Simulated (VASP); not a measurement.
OSZICAR of a VASP finite-displacement phonon run on ZnRh (cubic Pm-3m, 3×3×3 supercell of 54 atoms):

**OSZICAR**
```
       N       E                     dE             d eps       ncg     rms          rms(c)
DAV:   1     0.100454808437E+05    0.10045E+05   -0.29216E+05  3576   0.210E+03
DAV:   2     0.119961948331E+04   -0.88459E+04   -0.85693E+04  3496   0.661E+02
DAV:   3    -0.217713839586E+03   -0.14173E+04   -0.12932E+04  3514   0.234E+02
DAV:   4    -0.315473190849E+03   -0.97759E+02   -0.93164E+02  3768   0.662E+01
DAV:   5    -0.317567312275E+03   -0.20941E+01   -0.20831E+01  3739   0.908E+00    0.551E+01
DAV:   6    -0.306726163700E+03    0.10841E+02   -0.41547E+01  4296   0.285E+01    0.276E+01
DAV:   7    -0.305909534624E+03    0.81663E+00   -0.30311E+00  4187   0.393E+00    0.105E+01
DAV:   8    -0.305746764394E+03    0.16277E+00   -0.54627E-01  3744   0.237E+00    0.101E+00
DAV:   9    -0.305728980230E+03    0.17784E-01   -0.70920E-02  4155   0.162E+00    0.414E-01
DAV:  10    -0.305728382151E+03    0.59808E-03   -0.10006E-02  4720   0.316E-01    0.198E-01
DAV:  11    -0.305728378374E+03    0.37766E-05   -0.27103E-03  3739   0.214E-01    0.714E-02
DAV:  12    -0.305728373983E+03    0.43914E-05   -0.17474E-04  4040   0.492E-02    0.107E-02
DAV:  13    -0.305728375616E+03   -0.16326E-05   -0.11758E-05  4371   0.107E-02    0.123E-02
DAV:  14    -0.305728375854E+03   -0.23826E-06   -0.74266E-06  3304   0.112E-02    0.577E-03
DAV:  15    -0.305728375818E+03    0.35463E-07   -0.16774E-07  2059   0.230E-03
   1 F= -.30572838E+03 E0= -.30573278E+03  d E =0.132159E-01
 Found     2 degrees of freedom:
       N       E                     dE             d eps       ncg     rms          rms(c)
DAV:   1    -0.305727081179E+03    0.12947E-02   -0.11263E+00  5499   0.147E+00    0.746E-02
DAV:   2    -0.305727267648E+03   -0.18647E-03   -0.19912E-03  5504   0.121E-01    0.625E-02
DAV:   3    -0.305727242907E+03    0.24741E-04   -0.10549E-04  5600   0.676E-02    0.443E-02
DAV:   4    -0.305727230695E+03    0.12211E-04   -0.38337E-05  6696   0.480E-02    0.135E-02
DAV:   5    -0.305727229860E+03    0.83572E-06   -0.13344E-05  6728   0.340E-02    0.870E-03
DAV:   6    -0.305727228637E+03    0.12223E-05   -0.28830E-06  5944   0.133E-02    0.294E-03
DAV:   7    -0.305727228528E+03    0.10902E-06   -0.10443E-06  5384   0.399E-03    0.122E-03
DAV:   8    -0.305727228544E+03   -0.15876E-07   -0.23704E-07  3824   0.268E-03
   2 F= -.30572723E+03 E0= -.30573164E+03  d E =0.132200E-01
       N       E                     dE             d eps       ncg     rms          rms(c)
DAV:   1    -0.305726707216E+03    0.52131E-03   -0.38530E+00  5445   0.254E+00    0.151E-01
DAV:   2    -0.305727374406E+03   -0.66719E-03   -0.73124E-03  5520   0.255E-01    0.125E-01
DAV:   3    -0.305727287079E+03    0.87327E-04   -0.52470E-04  5648   0.155E-01    0.888E-02
DAV:   4    -0.305727236642E+03    0.50437E-04   -0.15274E-04  6488   0.126E-01    0.299E-02
DAV:   5    -0.305727233775E+03    0.28666E-05   -0.73744E-05  7176   0.744E-02    0.177E-02
DAV:   6    -0.305727229464E+03    0.43117E-05   -0.14485E-05  6072   0.281E-02    0.755E-03
DAV:   7    -0.305727228454E+03    0.10100E-05   -0.43428E-06  7728   0.138E-02    0.257E-03
DAV:   8    -0.305727228627E+03   -0.17312E-06   -0.23070E-06  5344   0.507E-03    0.302E-03
DAV:   9    -0.305727228529E+03    0.98415E-07   -0.30730E-07  3992   0.332E-03
   3 F= -.30572723E+03 E0= -.30573164E+03  d E =0.132200E-01
       N       E                     dE             d eps       ncg     rms          rms(c)
DAV:   1    -0.305711591621E+03    0.15637E-01   -0.27857E+00  6061   0.515E+00    0.252E-01
DAV:   2    -0.305727306443E+03   -0.15715E-01   -0.16096E-01  5556   0.804E-01    0.142E-01
DAV:   3    -0.305727287907E+03    0.18536E-04   -0.17556E-03  6256   0.140E-01    0.109E-01
DAV:   4    -0.305727210470E+03    0.77437E-04   -0.29496E-04  5584   0.907E-02    0.779E-02
DAV:   5    -0.305727157931E+03    0.52539E-04   -0.18964E-04  5480   0.523E-02    0.292E-02
DAV:   6    -0.305727157232E+03    0.69916E-06   -0.44342E-05  5696   0.463E-02    0.191E-02
DAV:   7    -0.305727153853E+03    0.33791E-05   -0.10078E-05  6104   0.199E-02    0.565E-03
DAV:   8    -0.305727153652E+03    0.20106E-06   -0.30142E-06  6216   0.128E-02    0.329E-03
DAV:   9    -0.305727153678E+03   -0.26645E-07   -0.10724E-06  5544   0.515E-03    0.300E-03
DAV:  10    -0.305727153557E+03    0.12120E-06   -0.21365E-07  3552   0.350E-03    0.872E-04
DAV:  11    -0.305727153553E+03    0.41764E-08   -0.57394E-08  2832   0.101E-03
   4 F= -.30572715E+03 E0= -.30573157E+03  d E =0.132413E-01
       N       E                     dE             d eps       ncg     rms          rms(c)
DAV:   1    -0.305675376181E+03    0.51777E-01   -0.56838E+00  6138   0.739E+00    0.419E-01
DAV:   2    -0.305727531907E+03   -0.52156E-01   -0.53196E-01  5420   0.142E+00    0.237E-01
DAV:   3    -0.305727563620E+03   -0.31713E-04   -0.64000E-03  5728   0.232E-01    0.185E-01
DAV:   4    -0.305727321403E+03    0.24222E-03   -0.10231E-03  5568   0.155E-01    0.129E-01
DAV:   5    -0.305727161174E+03    0.16023E-03   -0.51775E-04  5640   0.795E-02    0.445E-02
DAV:   6    -0.305727165615E+03   -0.44407E-05   -0.15278E-04  5720   0.785E-02    0.342E-02
DAV:   7    -0.305727153985E+03    0.11629E-04   -0.35605E-05  5656   0.377E-02    0.107E-02
DAV:   8    -0.305727153826E+03    0.15908E-06   -0.69541E-06  6440   0.216E-02    0.539E-03
DAV:   9    -0.305727153820E+03    0.65629E-08   -0.24098E-06  5536   0.840E-03    0.443E-03
DAV:  10    -0.305727153566E+03    0.25365E-06   -0.49295E-07  4392   0.625E-03    0.145E-03
DAV:  11    -0.305727153561E+03    0.53842E-08   -0.14247E-07  2848   0.168E-03
   5 F= -.30572715E+03 E0= -.30573157E+03  d E =0.132413E-01
```

Problem. Which electronic solver shows in the log?

Solution. It is blocked Davidson (ALGO = Normal, or the opening steps of other solvers). The INCAR had ALGO = Normal.

Problem. Can the final energy be trusted as converged?

Solution. Self-consistency was reached at every step. But the last energy is that of a cell with one atom displaced by 0.015 Å; the undisplaced crystal's energy is that of step 1. The log doesn't test convergence with k-mesh or cutoff. It stopped with EDIFF = 1E-7, NELM = 100 (LDA (Ceperley-Alder, Perdew-Zunger), plane waves, VASP's LDA PAW potentials (set 64)).

The cell is a supercell, built from a database entry that may be metastable or hypothetical.
